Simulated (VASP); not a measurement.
# C: binding between layers

C, P6_3/mmc (no. 194), 4 atoms in the cell. SCAN with MBD; PAW potentials C (PBE set).

## Input

INCAR:
```
SYSTEM = C
PREC     = Accurate       ! precision mode
ENCUT    = 520            ! plane-wave cutoff, eV
EDIFF    = 1E-6           ! SCF threshold, eV
ISMEAR   = 0              ! smearing method
SIGMA    = 0.02           ! smearing width, eV
LREAL    = .False.        ! projectors in reciprocal space
LASPH    = .True.         ! aspherical terms in the spheres
GGA_COMPAT= .False.      
ALGO     = Normal         ! electronic algorithm
NELM     = 150            ! most SCF steps
ISIF     = 2              ! what is computed and relaxed
LWAVE    = .False.        ! write WAVECAR
LCHARG   = .False.        ! write CHGCAR
METAGGA  = SCAN           ! meta-GGA
IVDW     = 202            ! dispersion correction
LMIXTAU  = .True.       
KPAR     = 4             
```

KPOINTS.step1:
```
k-points
0
Gamma
  8 8 4
```

KPOINTS.step4:
```
k-points
0
Gamma
  8 8 3
```

KPOINTS.step10:
```
k-points
0
Gamma
  8 8 2
```

KPOINTS.step11:
```
k-points
0
Gamma
  8 8 1
```

POSCAR.step1:
```
C
1.0
    2.4610000000      0.0000000000      0.0000000000
   -1.2305000000      2.1312885187      0.0000000000
    0.0000000000      0.0000000000      5.8080000000
C
4
Direct
    0.0000000000      0.0000000000      0.2887396690
    0.0000000000      0.0000000000      0.7887396690
    0.3333333330      0.6666666670      0.2887396690
    0.6666666670      0.3333333330      0.7887396690
```

POSCAR.step2:
```
C
1.0
    2.4610000000      0.0000000000      0.0000000000
   -1.2305000000      2.1312885187      0.0000000000
    0.0000000000      0.0000000000      6.1080000000
C
4
Direct
    0.0000000000      0.0000000000      0.2745579570
    0.0000000000      0.0000000000      0.7745579570
    0.3333333330      0.6666666670      0.2745579570
    0.6666666670      0.3333333330      0.7745579570
```

POSCAR.step3:
```
C
1.0
    2.4610000000      0.0000000000      0.0000000000
   -1.2305000000      2.1312885187      0.0000000000
    0.0000000000      0.0000000000      6.4080000000
C
4
Direct
    0.0000000000      0.0000000000      0.2617041200
    0.0000000000      0.0000000000      0.7617041200
    0.3333333330      0.6666666670      0.2617041200
    0.6666666670      0.3333333330      0.7617041200
```

POSCAR.step4:
```
C
1.0
    2.4610000000      0.0000000000      0.0000000000
   -1.2305000000      2.1312885187      0.0000000000
    0.0000000000      0.0000000000      6.7080000000
C
4
Direct
    0.0000000000      0.0000000000      0.2500000000
    0.0000000000      0.0000000000      0.7500000000
    0.3333333330      0.6666666670      0.2500000000
    0.6666666670      0.3333333330      0.7500000000
```

POSCAR.step5:
```
C
1.0
    2.4610000000      0.0000000000      0.0000000000
   -1.2305000000      2.1312885187      0.0000000000
    0.0000000000      0.0000000000      7.0080000000
C
4
Direct
    0.0000000000      0.0000000000      0.2392979450
    0.0000000000      0.0000000000      0.7392979450
    0.3333333330      0.6666666670      0.2392979450
    0.6666666670      0.3333333330      0.7392979450
```

POSCAR.step6:
```
C
1.0
    2.4610000000      0.0000000000      0.0000000000
   -1.2305000000      2.1312885187      0.0000000000
    0.0000000000      0.0000000000      7.3080000000
C
4
Direct
    0.0000000000      0.0000000000      0.2294745480
    0.0000000000      0.0000000000      0.7294745480
    0.3333333330      0.6666666670      0.2294745480
    0.6666666670      0.3333333330      0.7294745480
```

POSCAR.step7:
```
C
1.0
    2.4610000000      0.0000000000      0.0000000000
   -1.2305000000      2.1312885187      0.0000000000
    0.0000000000      0.0000000000      7.7080000000
C
4
Direct
    0.0000000000      0.0000000000      0.2175661650
    0.0000000000      0.0000000000      0.7175661650
    0.3333333330      0.6666666670      0.2175661650
    0.6666666670      0.3333333330      0.7175661650
```

POSCAR.step8:
```
C
1.0
    2.4610000000      0.0000000000      0.0000000000
   -1.2305000000      2.1312885187      0.0000000000
    0.0000000000      0.0000000000      8.3080000000
C
4
Direct
    0.0000000000      0.0000000000      0.2018536350
    0.0000000000      0.0000000000      0.7018536350
    0.3333333330      0.6666666670      0.2018536350
    0.6666666670      0.3333333330      0.7018536350
```

POSCAR.step9:
```
C
1.0
    2.4610000000      0.0000000000      0.0000000000
   -1.2305000000      2.1312885187      0.0000000000
    0.0000000000      0.0000000000      9.1080000000
C
4
Direct
    0.0000000000      0.0000000000      0.1841238470
    0.0000000000      0.0000000000      0.6841238470
    0.3333333330      0.6666666670      0.1841238470
    0.6666666670      0.3333333330      0.6841238470
```

POSCAR.step10:
```
C
1.0
    2.4610000000      0.0000000000      0.0000000000
   -1.2305000000      2.1312885187      0.0000000000
    0.0000000000      0.0000000000     12.7080000000
C
4
Direct
    0.0000000000      0.0000000000      0.1319641170
    0.0000000000      0.0000000000      0.6319641170
    0.3333333330      0.6666666670      0.1319641170
    0.6666666670      0.3333333330      0.6319641170
```

POSCAR.step11:
```
C
1.0
    2.4610000000      0.0000000000      0.0000000000
   -1.2305000000      2.1312885187      0.0000000000
    0.0000000000      0.0000000000     22.7080000000
C
4
Direct
    0.0000000000      0.0000000000      0.0738506250
    0.0000000000      0.0000000000      0.5738506250
    0.3333333330      0.6666666670      0.0738506250
    0.6666666670      0.3333333330      0.5738506250
```

Commands (each step's output is kept before the next begins):
```
cat potpaw_PBE.64/C/POTCAR > POTCAR
cp KPOINTS.step1 KPOINTS
cp POSCAR.step1 POSCAR
mpirun -np 4 vasp_std > vasp.out
rm WAVECAR CHG
cp POSCAR.step2 POSCAR
mpirun -np 4 vasp_std > vasp.out
rm WAVECAR CHG
cp POSCAR.step3 POSCAR
mpirun -np 4 vasp_std > vasp.out
rm WAVECAR CHG
cp KPOINTS.step4 KPOINTS
cp POSCAR.step4 POSCAR
mpirun -np 4 vasp_std > vasp.out
rm WAVECAR CHG
cp POSCAR.step5 POSCAR
mpirun -np 4 vasp_std > vasp.out
rm WAVECAR CHG
cp POSCAR.step6 POSCAR
mpirun -np 4 vasp_std > vasp.out
rm WAVECAR CHG
cp POSCAR.step7 POSCAR
mpirun -np 4 vasp_std > vasp.out
rm WAVECAR CHG
cp POSCAR.step8 POSCAR
mpirun -np 4 vasp_std > vasp.out
rm WAVECAR CHG
cp POSCAR.step9 POSCAR
mpirun -np 4 vasp_std > vasp.out
rm WAVECAR CHG
cp KPOINTS.step10 KPOINTS
cp POSCAR.step10 POSCAR
mpirun -np 4 vasp_std > vasp.out
rm WAVECAR CHG
cp KPOINTS.step11 KPOINTS
cp POSCAR.step11 POSCAR
mpirun -np 4 vasp_std > vasp.out
```

## Result

- Binding energy, rigid layers (meV/Å²): 20
- Best gap between layers (Å): 3.3

Rigid layers pulled apart:

| Gap (Å) | Energy (meV/Å² a gap) | Dispersion term (eV/cell) |
|---|---|---|
| 2.90 | -6.50 | -0.2705 |
| 3.05 | -15.11 | -0.2615 |
| 3.20 | -19.02 | -0.2531 |
| 3.35 | -19.92 | -0.2430 |
| 3.50 | -19.49 | -0.2358 |
| 3.65 | -18.23 | -0.2287 |
| 3.85 | -16.03 | -0.2194 |
| 4.15 | -12.71 | -0.2055 |
| 4.55 | -9.08 | -0.1876 |
| 6.35 | -2.02 | -0.1330 |
| 11.35 | 0.00 | -0.1113 |

VASP 6.6.1 took 453 s on 4 cores (Intel Xeon Platinum 8259CL @ 2.50GHz (Skylake/Cascade Lake)), a shared host.
